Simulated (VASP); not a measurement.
## A VASP study of ZrB2 (r2SCAN): structure first, properties next

What structure does ZrB2 take at this level, and what are its properties? The steps: full relaxation (r2SCAN), single point with fields (r2SCAN), band structure (r2SCAN), total and projected DOS (r2SCAN), zone-centre phonons (r2SCAN), field gradients at the nuclei (r2SCAN), band structure (r2SCAN + SOC) and ionic relaxation at fixed cell (r2SCAN), changed input. The start is a cell from a database of measured crystal structures.

Calculated with VASP 6.6.1; r2SCAN; plane waves and PAW (Zr_sv, B), in the first sound run; inputs show where later runs differ.

Most raw output is cut from this account.

**1. The structure**

Before any relaxation, the start is as follows. Symmetry: P6/mmm, No. 191, hexagonal system. Conventional cell: a = 3.170 Å, b = 3.170 Å, c = 3.533 Å, α = 90.00°, β = 90.00°, γ = 120.00°. Zr has 12 B at 2.54 Å nearest. Nearest to B lie 3 B at 1.83 Å and 6 Zr at 2.54 Å. Farther neighbours are not listed.

Structure file:

```cif
data_structure
_symmetry_space_group_name_H-M 'P6/mmm'
_symmetry_Int_Tables_number 191
_cell_length_a 3.1700
_cell_length_b 3.1700
_cell_length_c 3.5330
_cell_angle_alpha 90.000
_cell_angle_beta 90.000
_cell_angle_gamma 120.000
_cell_volume 30.75
loop_
_atom_site_label
_atom_site_type_symbol
_atom_site_symmetry_multiplicity
_atom_site_Wyckoff_symbol
_atom_site_fract_x
_atom_site_fract_y
_atom_site_fract_z
_atom_site_occupancy
Zr1 Zr 1 a 0.00000 0.00000 0.00000 1
B1 B 2 d 0.33333 0.66667 0.50000 1
```

**2. Full relaxation (r2SCAN)**

The start need not lie at this functional's minimum. ISIF = 3 frees volume, shape and positions, and EDIFFG sets the threshold on forces and stress at which the search stops. r2SCAN adds the kinetic-energy density, costs more than a GGA and is run with LASPH.

The input, INCAR:

```
SYSTEM = ZrB2
PREC = Accurate
ENCUT = 420
EDIFF = 1E-06
NELM = 100
ISMEAR = 0
SIGMA = 0.05
LREAL = .FALSE.
ALGO = Normal
METAGGA = R2SCAN
LASPH = .TRUE.
NBANDS = 15
LORBIT = 11
LWAVE = .FALSE.
LCHARG = .FALSE.
KPAR = 2
IBRION = 2
NSW = 60
ISIF = 3
EDIFFG = -0.01
```

The input, POSCAR:

```
ZrB2
1.0
    3.1700000000      0.0000000000      0.0000000000
   -1.5850000000      2.7453005300      0.0000000000
    0.0000000000      0.0000000000      3.5330000000
Zr B
1 2
Direct
    0.0000000000      0.0000000000      0.0000000000
    0.3333333333      0.6666666667      0.5000000000
    0.6666666667      0.3333333333      0.5000000000
```

The input, KPOINTS:

```
Automatic mesh
0
Gamma
7 7 6
0 0 0
```

Potentials, in the order of the species: Zr_sv and B (PBE family, release 64).

Launch:

```
$ mpirun -np 2 vasp_std
```

Elapsed: 57 s, on 2 MPI ranks of Intel Xeon Platinum 8259CL at 2.50GHz (Skylake/Cascade Lake), shared host; peak memory 0.27 GiB; 1.9 min of CPU time.

The k-mesh is coarse for a metal. The PAW data sets were made with PBE, which is usual practice but a small mismatch for other functionals. The run keeps the 24 symmetry operations of its start, so it cannot find a distortion of lower symmetry.

The steps of the relaxation:

| step | energy less that of the first step (eV) | largest force (eV/Å) | pressure (GPa) | volume (Å³) |
| --- | --- | --- | --- | --- |
| 1 | 0.0000 | 0.0000 | 0.89 | 30.75 |
| 2 | -0.0004 | 0.0000 | -1.04 | 31.00 |
| 3 | -0.0007 | 0.0000 | -0.27 | 30.90 |
| 4 | -0.0008 | 0.0000 | 0.11 | 30.86 |
| 5 | -0.0008 | 0.0000 | 0.02 | 30.87 |

| conventional cell, symmetrised | before | after | change |
| --- | --- | --- | --- |
| a (Å) | 3.170 | 3.169 | -0.0 % |
| b (Å) | 3.170 | 3.169 | -0.0 % |
| c (Å) | 3.533 | 3.549 | +0.5 % |
| volume (Å³/atom) | 10.25 | 10.29 | +0.4 % |

The relaxed structure:

```xyz
3
Lattice="3.1690 0.0000 0.0000 -1.5845 2.7445 0.0000 0.0000 0.0000 3.5490" Properties=species:S:1:pos:R:3 pbc="T T T"
Zr    0.0000    0.0000    0.0000
B     0.0000    1.8296    1.7745
B     1.5845    0.9148    1.7745
```

Numbers from this step:

```
electrons                       : 18
bands                           : 15
irreducible k-points            : 32
symmetry operations             : 24
free energy (TOTEN)             : -40.63 eV
energy at zero smearing         : -40.63 eV
Fermi energy                    : 10.37 eV
pressure                        : 0.02417 GPa
metallic                        : yes
SCF cycles over all ionic steps : 36
```

It ends with forces that vanish by symmetry and a pressure of 0.02 GPa. The volume lies +0.4 % from that of the database's start.

**3. Single point with fields (r2SCAN)**

The relaxed cell gets a fresh self-consistent run, on a basis set for its own volume, to fix the density and to check the remaining stress.

INCAR: that of step 2 with these lines changed.

```diff
@@ -14,7 +14,5 @@
 LWAVE = .FALSE.
-LCHARG = .FALSE.
-KPAR = 2
-IBRION = 2
-NSW = 60
-ISIF = 3
-EDIFFG = -0.01
+LCHARG = .TRUE.
+ISIF = 2
+LELF = .TRUE.
+LVHAR = .TRUE.
```

The input, POSCAR:

```
ZrB2
1.0
    3.1690453248      0.0000000000      0.0000000000
   -1.5845226624      2.7444737571      0.0000000000
    0.0000000000      0.0000000000      3.5490419465
Zr B
1 2
Direct
    0.0000000000      0.0000000000      0.0000000000
    0.3333333333      0.6666666667      0.5000000000
    0.6666666667      0.3333333333      0.5000000000
```

KPOINTS is that of step 2.

Launch:

```
$ mpirun -np 2 vasp_std
```

The job ended after 19 s (2 MPI ranks; peak memory 0.23 GiB).

This step gave:

| Property | Result |
| --- | --- |
| SCF cycles | 12 |
| bands | 16 |
| pressure | -0.001458 GPa |

Valence electrons inside each PAW sphere by angular momentum. Sphere charges, by row:

| atom | s (e) | p (e) | d (e) | tot (e) |
| --- | --- | --- | --- | --- |
| Zr1 | 2.164 | 6.034 | 1.727 | 9.924 |
| B2 | 0.68 | 1.237 | 0 | 1.917 |
| B3 | 0.68 | 1.237 | 0 | 1.917 |

Valence density in the ab plane at fractional z = 0.500, with atoms of B within 0.2 Å of it. It is the smooth field of the valence electrons, not physical close to the nuclei.

Ten even steps from '_' (0.14 e/Å³) to '@' (0.79 e/Å³):
```
____..::--++##@@@@##++--::..____
__....--++##@@@@@@##++--....____
..::--++##%%%%%%%%##++--::......
::--++####**++**####++--::::..::
==++##%%**----**%%##++==--------
**##@@%%++--++%%@@##**++++++++++
%%@@@@%%****%%@@@@%%############
@@@@@@%%##%%@@@@@@@@@@%%##%%@@@@
%%############%%@@@@%%****%%@@@@
**++++++++++**##@@%%++--++%%@@##
==--------==++##%%**----**%%##++
::::..::::--++####**++**####++--
........::--++##%%%%%%%%##++--::
______....--++##@@@@@@##++--....
______..::--++##@@@@##++--::..__
______..::==**%%@@%%**==::..____
```
Columns run along a (3.2 Å), rows up along b (3.2 Å). Atoms in or near the plane, at fractional coordinates: B at (0.33, 0.67), B at (0.67, 0.33).

Electrostatic potential energy in the ab plane at fractional z = 0.500, with atoms of B within 0.2 Å of it. With pseudopotentials it is smooth inside the atoms' cores, unlike the true potential.

Ten even steps from '_' (-32 eV) to '@' (0 eV):
```
@@@@@@@@@@%%##****##%%@@@@@@@@@@
@@@@@@@@%%++::..::++%%@@@@@@@@@@
@@@@@@##--________--##@@@@@@@@@@
@@@@%%--__==@@==__--%%@@@@@@@@@@
@@%%++__==@@@@==__++%%@@@@@@@@@@
%%##::__@@@@@@__::##%%%%%%##%%%%
%%**..__====__..**%%##++----++##
%%**::______::**%%**::______::**
%%##++----++##%%**..__====__..**
%%%%%%##%%%%%%##::__@@@@@@__::##
@@@@@@@@@@@@%%++__==@@@@==__++%%
@@@@@@@@@@@@%%--__==@@==__--%%@@
@@@@@@@@@@@@##--________--##@@@@
@@@@@@@@@@@@%%++::..::++%%@@@@@@
@@@@@@@@@@@@%%##****##%%@@@@@@@@
@@@@@@@@@@@@%%%%%%%%%%@@@@@@@@@@
```
Columns run along a (3.2 Å; values clipped at the 3rd and 97th percentile), rows up along b (3.2 Å). Atoms in or near the plane, at fractional coordinates: B at (0.33, 0.67), B at (0.67, 0.33).

ELF in the ab plane at fractional z = 0.500, with atoms of B within 0.2 Å of it. It is the smooth field of the valence electrons, not physical close to the nuclei.

Ten even steps from '_' (0.01) to '@' (0.87):
```
..::--++**%%@@@@@@@@%%**++--::..
::--==**##############**==--::::
==++******==----==******++==----
****##**--..__..--**##****++==++
##%%##==..____..==##%%##********
@@@@##--______--##@@@@%%##**##%%
@@@@##--....--##@@@@@@##****##@@
@@@@##==--==##@@@@@@##==--==##@@
@@@@##****##@@@@@@##--....--##@@
@@%%##**##%%@@@@##--______--##@@
##********##%%##==..____..==##%%
**++==++****##**--..__..--**##**
==----==++******==----==******++
::::::--==**##############**==--
....::--++**%%@@@@@@@@%%**++--::
....::==**##@@@@@@@@@@##**==::..
```
Columns run along a (3.2 Å), rows up along b (3.2 Å). Atoms in or near the plane, at fractional coordinates: B at (0.33, 0.67), B at (0.67, 0.33).

In this run the pressure is 0.00 GPa, small enough to go on.

**4. Band structure (r2SCAN)**

The mesh alone shows little of the dispersion and can miss band extrema, so KPOINTS_OPT adds a path through the symmetry points after the self-consistent cycle.

The input, INCAR:

```
SYSTEM = ZrB2
PREC = Accurate
ENCUT = 420
EDIFF = 1E-06
NELM = 100
ISMEAR = 0
SIGMA = 0.05
LREAL = .FALSE.
ALGO = Normal
METAGGA = R2SCAN
LASPH = .TRUE.
NBANDS = 22
LORBIT = 11
LWAVE = .FALSE.
LCHARG = .FALSE.
KPAR = 2
```

POSCAR is that of step 3.

KPOINTS is that of step 3.

The input, KPOINTS_OPT:

```
Line mode
16
Line-mode
Reciprocal
  0.00000000   0.00000000   0.00000000 GAMMA
  0.50000000   0.00000000   0.00000000 M

  0.50000000   0.00000000   0.00000000 M
  0.33333333   0.33333333   0.00000000 K

  0.33333333   0.33333333   0.00000000 K
  0.00000000   0.00000000   0.00000000 GAMMA

  0.00000000   0.00000000   0.00000000 GAMMA
  0.00000000   0.00000000   0.50000000 A

  0.00000000   0.00000000   0.50000000 A
  0.50000000   0.00000000   0.50000000 L

  0.50000000   0.00000000   0.50000000 L
  0.33333333   0.33333333   0.50000000 H

  0.33333333   0.33333333   0.50000000 H
  0.00000000   0.00000000   0.50000000 A

  0.50000000   0.00000000   0.50000000 L
  0.50000000   0.00000000   0.00000000 M

  0.33333333   0.33333333   0.00000000 K
  0.33333333   0.33333333   0.50000000 H
```

Launch:

```
$ mpirun -np 2 vasp_std
```

Run time: 53 s. Hardware: 2 MPI ranks; peak memory 0.3 GiB; 1.7 min of CPU time.

This step gave:

```yaml
bands: 22
pressure: -7.65e-4 GPa
```

Electronic bands along the path, in eV, zero at the Fermi level; # counts the bands kept:

| point | #2 | #3 | #4 | #5 | #6 | #7 | #8 | #9 |
| --- | --- | --- | --- | --- | --- | --- | --- | --- |
| Γ | -2.51 | -2.51 | -2.45 | -2.42 | 3.84 | 3.84 | 4.61 | 4.61 |
| 0.53 of the way | -5.58 | -3.38 | -2.72 | -1.86 | 2.53 | 3.14 | 3.88 | 3.97 |
| M | -9.00 | -3.92 | -3.05 | -2.54 | 2.50 | 2.67 | 5.39 | 5.45 |
| 0.53 of the way | -8.77 | -5.33 | -3.48 | -0.54 | -0.34 | 3.33 | 4.80 | 6.42 |
| K | -8.19 | -7.03 | -2.39 | -2.39 | 1.83 | 1.83 | 3.62 | 9.15 |
| 0.47 of the way | -5.81 | -4.03 | -3.43 | -0.71 | 1.39 | 1.60 | 4.93 | 6.36 |
| Γ | -2.51 | -2.51 | -2.45 | -2.42 | 3.84 | 3.84 | 4.61 | 4.61 |
| 0.53 of the way | -5.54 | -1.84 | -1.84 | 0.49 | 1.52 | 1.52 | 2.83 | 2.83 |
| A | -7.18 | -0.80 | -0.80 | 0.64 | 0.64 | 1.09 | 1.09 | 2.13 |
| 0.53 of the way | -5.36 | -5.12 | -3.63 | -1.60 | 3.04 | 3.12 | 3.16 | 4.91 |
| L | -7.33 | -4.63 | -4.14 | -2.04 | 4.13 | 4.44 | 5.76 | 6.65 |
| 0.47 of the way | -7.83 | -4.86 | -3.61 | -2.25 | 4.26 | 5.46 | 6.04 | 6.67 |
| H | -9.14 | -5.06 | -2.68 | -2.68 | 4.49 | 6.46 | 6.46 | 7.05 |
| 0.47 of the way | -5.77 | -4.80 | -4.14 | -2.01 | 3.05 | 4.05 | 4.16 | 5.14 |
| A | -7.18 | -0.80 | -0.80 | 0.64 | 0.64 | 1.09 | 1.09 | 2.13 |
| jump to L | -7.33 | -4.63 | -4.14 | -2.04 | 4.13 | 4.44 | 5.76 | 6.65 |
| 0.47 of the way | -8.39 | -4.04 | -3.02 | -2.79 | 1.88 | 4.81 | 5.59 | 6.77 |
| M | -9.00 | -3.92 | -3.05 | -2.54 | 2.50 | 2.67 | 5.39 | 5.45 |
| jump to K | -8.19 | -7.03 | -2.39 | -2.39 | 1.83 | 1.83 | 3.62 | 9.15 |
| 0.47 of the way | -8.64 | -6.23 | -2.59 | -2.59 | 3.58 | 3.58 | 4.01 | 8.12 |
| H | -9.14 | -5.06 | -2.68 | -2.68 | 4.49 | 6.46 | 6.46 | 7.05 |

Of the projections kept (Zr, B), the largest for each band there; the rest of the weight can lie on other orbitals:

| point | #2 | #3 | #4 | #5 | #6 | #7 | #8 | #9 |
| --- | --- | --- | --- | --- | --- | --- | --- | --- |
| Γ | B 0.62 | B 0.62 | Zr 0.98 | B 0.85 | Zr 1.00 | Zr 1.00 | Zr 0.66 | Zr 0.66 |
| M | B 0.90 | Zr 0.57 | B 0.96 | Zr 0.87 | B 0.94 | Zr 1.00 | Zr 0.96 | Zr 0.81 |
| K | B 0.86 | B 0.72 | Zr 0.59 | Zr 0.59 | Zr 0.81 | Zr 0.81 | Zr 0.86 | Zr 0.62 |
| Γ | B 0.62 | B 0.62 | Zr 0.98 | B 0.85 | Zr 1.00 | Zr 1.00 | Zr 0.66 | Zr 0.66 |
| A | B 0.51 | B 1.00 | B 1.00 | Zr 0.79 | Zr 0.79 | Zr 1.00 | Zr 1.00 | Zr 0.88 |
| L | B 0.91 | B 0.71 | Zr 0.73 | B 0.72 | Zr 0.96 | B 0.91 | Zr 1.00 | Zr 0.80 |

There is no gap at this level.

Of the bands kept, 2 cross the Fermi level on this path.

**5. Total and projected DOS (r2SCAN)**

Here the states are counted by energy and projected on the atoms. The mesh is finer than in the run before.

INCAR: that of step 4 with these lines changed.

```diff
@@ -5,3 +5,3 @@
 NELM = 100
-ISMEAR = 0
+ISMEAR = -5
 SIGMA = 0.05
@@ -16 +16,2 @@
 KPAR = 2
+NEDOS = 2001
```

POSCAR is that of step 4.

The input, KPOINTS:

```
Automatic mesh
0
Gamma
10 10 8
0 0 0
```

Launch:

```
$ mpirun -np 2 vasp_std
```

Elapsed: 42 s, on 2 MPI ranks; peak memory 0.29 GiB.

With tetrahedra the forces and stress of a metal are not exact derivatives of the energy.

Numbers from this step:

```yaml
scf_cycles: 13
irreducible_k_points: 70
fermi_energy: 10.76 eV
pressure: -0.01935 GPa
dos_at_the_fermi_level: 0.2015 states/eV/cell
```

The density of states has structure finer than the step of the table below, so its rows give means over 1 eV, whole bins alone (the curve runs from -12.0 to 7.54 eV). Peaks (eV: height): total -3.7: 3.39, -2.8: 1.78, 4.6: 2.19, 6.3: 2.01; Zr d -3.7: 0.618, -2.6: 0.488, 4.6: 1.40, 6.2: 0.823; B p -4.9: 0.572, -3.7: 1.18, 6.3: 0.407; Zr p -11.8: 0.033, -3.7: 0.127, -2.7: 0.0819, 7.1: 0.03; B s -10.7: 0.399, -8.3: 0.205, 6.6: 0.172.

States under -12.0 eV and over 7.5 eV are left out. Table of density of states by energy, zero at the Fermi level; means over each step; values in states/eV/cell:

| energy (eV) | total | Zr d | B p | Zr p | B s | Zr s |
| --- | --- | --- | --- | --- | --- | --- |
| -11 | 0.782 | 0.0507 | 0.0564 | 0.0234 | 0.338 | 0.0126 |
| -10 | 0.492 | 0.0343 | 0.0517 | 0.0132 | 0.198 | 0.00648 |
| -9 | 0.314 | 0.0224 | 0.0584 | 0.00787 | 0.0980 | 0.00536 |
| -8 | 0.627 | 0.0501 | 0.141 | 0.0148 | 0.171 | 0.00753 |
| -7 | 0.495 | 0.0468 | 0.132 | 0.00867 | 0.0906 | 0.0162 |
| -6 | 0.735 | 0.0723 | 0.245 | 0.0154 | 0.0571 | 0.0343 |
| -5 | 1.16 | 0.148 | 0.458 | 0.0244 | 0.0439 | 0.0267 |
| -4 | 1.90 | 0.351 | 0.647 | 0.0610 | 0.0258 | 0.0279 |
| -3 | 1.45 | 0.345 | 0.437 | 0.0535 | 0.00818 | 0.00353 |
| -2 | 0.934 | 0.392 | 0.159 | 0.0102 | 0.00229 | 0.00358 |
| -1 | 0.361 | 0.175 | 0.0486 | 0.00191 | 4.1e-4 | 0.00111 |
| 0 | 0.222 | 0.112 | 0.0319 | 8.4e-4 | 5.4e-4 | 5.4e-4 |
| 1 | 0.855 | 0.418 | 0.134 | 0.00481 | 0.0100 | 0.00260 |
| 2 | 1.19 | 0.627 | 0.161 | 0.00685 | 0.0267 | 0.00606 |
| 3 | 1.32 | 0.805 | 0.137 | 0.00759 | 0.0305 | 0.00606 |
| 4 | 1.77 | 1.08 | 0.194 | 0.0131 | 0.0625 | 0.0120 |
| 5 | 1.63 | 1.03 | 0.154 | 0.0114 | 0.0852 | 0.0170 |
| 6 | 1.41 | 0.619 | 0.267 | 0.0121 | 0.105 | 0.0264 |
| 7 | 1.56 | 0.570 | 0.299 | 0.0271 | 0.153 | 0.0463 |

The finer mesh and the other smearing move the Fermi level by +0.39 eV from the 7×7×6 run, one measure of the sampling error in the zero of the bands above. Of the states within 0.3 eV of the Fermi level, the largest shares in the PAW spheres are Zr d 51 % and B p 14 %. The rest lies in smaller channels or between the spheres.

**6. Zone-centre phonons (r2SCAN)**

Zone-centre modes test whether the atoms sit at a minimum within this cell. IBRION = 6 takes the force constants from differences of forces between displaced cells, so the forces must be tight.

The input, INCAR:

```
SYSTEM = ZrB2
PREC = Accurate
ENCUT = 420
EDIFF = 1E-08
NELM = 100
ISMEAR = 1
SIGMA = 0.2
LREAL = .FALSE.
ALGO = Normal
METAGGA = R2SCAN
LASPH = .TRUE.
NBANDS = 15
LORBIT = 11
LWAVE = .FALSE.
LCHARG = .FALSE.
KPAR = 2
IBRION = 6
NFREE = 2
POTIM = 0.015
ISIF = 2
NSW = 1
```

POSCAR is that of step 5.

The input, KPOINTS:

```
Automatic mesh
0
Gamma
14 14 11
0 0 0
```

Launch:

```
$ mpirun -np 2 vasp_std
```

It took 12 min on 2 MPI ranks; peak memory 0.83 GiB; 24 min of CPU time.

The last energy, forces, stress and levels in OUTCAR belong to the last displaced cell, not to the cell of POSCAR.

This step gave:

```yaml
bands: 15
irreducible_k_points: 144
pressure_of_the_cell: -0.03972 GPa
largest_force_of_the_cell: 0 eV/Å
```

The modes at Γ (shares of kinetic energy by element, %):

| mode | frequency (cm⁻¹) | symmetry | Zr % | B % |
| --- | --- | --- | --- | --- |
| 1 | -0.1 | acoustic | 81 | 19 |
| 2 | -0.1 | acoustic | 81 | 19 |
| 3 | -0.1 | acoustic | 81 | 19 |
| 4 | 454.2 | E1u | 19 | 81 |
| 5 | 454.2 | E1u | 19 | 81 |
| 6 | 471.8 | A2u | 19 | 81 |
| 7 | 564.6 | Bg | 0 | 100 |
| 8 | 776.8 | E2g | 0 | 100 |
| 9 | 776.8 | E2g | 0 | 100 |

Displacements in mode 5 (454.2 cm⁻¹), the largest set to 1:
```
Zr1  0.00 -0.24  0.00
B2   0.00  1.00  0.00
B3   0.00  1.00  0.00
```

Displacements in mode 9 (776.8 cm⁻¹), the largest set to 1:
```
Zr1  0.00  0.00  0.00
B2   0.00 -1.00  0.00
B3   0.00  1.00  0.00
```

The three acoustic modes lie within 0.1 cm⁻¹ of zero, and all others are real. By the characters of their eigenvectors the optical modes sort into (cm⁻¹) Raman active: E2g 777; infrared active: E1u 454, A2u 472; silent: Bg 565. B labels carry no number here, since it depends on the setting of the axes. With a centre of inversion no mode is active in both.

**7. Field gradients at the nuclei (r2SCAN)**

Field gradients probe how far the charge around each nucleus departs from cubic symmetry; LASPH keeps the non-spherical terms inside the spheres.

The input, INCAR:

```
SYSTEM = ZrB2
PREC = Accurate
ENCUT = 420
EDIFF = 1E-07
NELM = 100
ISMEAR = 0
SIGMA = 0.05
LREAL = .FALSE.
ALGO = Normal
METAGGA = R2SCAN
LASPH = .TRUE.
NBANDS = 15
LORBIT = 11
LWAVE = .FALSE.
LCHARG = .FALSE.
KPAR = 2
LEFG = .TRUE.
```

POSCAR is that of step 6.

The input, KPOINTS:

```
Automatic mesh
0
Gamma
7 7 6
0 0 0
```

Launch:

```
$ mpirun -np 2 vasp_std
```

The job ended after 23 s (2 MPI ranks; peak memory 0.26 GiB; 42 s of CPU time).

This step gave:

```yaml
scf_cycles: 15
irreducible_k_points: 32
fermi_energy: 10.37 eV
pressure: 0.009628 GPa
```

Electric field gradients, by row:

| atom | Vxx (V/Å²) | Vyy (V/Å²) | Vzz (V/Å²) | asymmetry |
| --- | --- | --- | --- | --- |
| Zr1 | -19.16 | -19.16 | 38.33 | 0 |
| B2 | -1.221 | -1.221 | 2.442 | 0 |
| B3 | -1.221 | -1.221 | 2.442 | 0 |

The largest gradient, 38.33 V/Å², sits on Zr1; times the quadrupole moment of a nucleus that has one, it gives the coupling that NMR and NQR see.

[end of part 1 of 2]

[Lines on the potential files, build, host, timing and source positions are cut from VASP's logs without a mark.]

[Logs are printed without paths, hosts, clocks, repeated set-up lines and the standing remarks that a program may print on its own settings, such as how far it seeks lower states.]

[Hosts, paths, dates, database ids (printed as entryN), source tags and the programs' standing remarks are cut or masked in the printed files.]

[A measured line is paired with the nearest computed mode of its activity, which favours agreement.]

[In band tables of VASP the shares of atoms and orbitals are scaled to a sum of 1 inside the atoms' spheres.]
